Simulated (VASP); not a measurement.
Here is the system:

```
CELL_PARAMETERS angstrom
      0.00000     3.03475     2.92835
      3.00150     0.00000     2.92835
      3.00150     3.03475     0.00000
ATOMIC_POSITIONS crystal
  Al 0.25000 0.25000 0.25000
  Al 0.75000 0.75000 0.75000
  Pt 0.98493 0.01507 0.01507
```

Calculation: PBE GGA, VASP's PBE PAW potentials (set 64) (plane waves; VASP 6.6.1). Run with 400 eV cut-off, 8×8×8 Γ-centred mesh, first-order Methfessel-Paxton smearing of 0.10 eV, potentials Al Pt.

Give the force on each atom (eV/Å).

| atom | Fx | Fy | Fz |
|---|---|---|---|
| Al1 | 0.341 | 0.000 | 0.000 |
| Al2 | 0.341 | 0.000 | 0.000 |
| Pt3 | -0.682 | 0.000 | 0.000 |

Give the stress tensor in GPa (positive for a compressed cell).

```
-2.00   0.00   0.00
 0.00  -2.25   0.00
 0.00   0.00  -0.63
```
The pressure is its mean diagonal, -1.62 GPa.

The compound is PtAl2 in the fluorite structure. The cell was not relaxed at this level, atoms are displaced from their ideal sites.
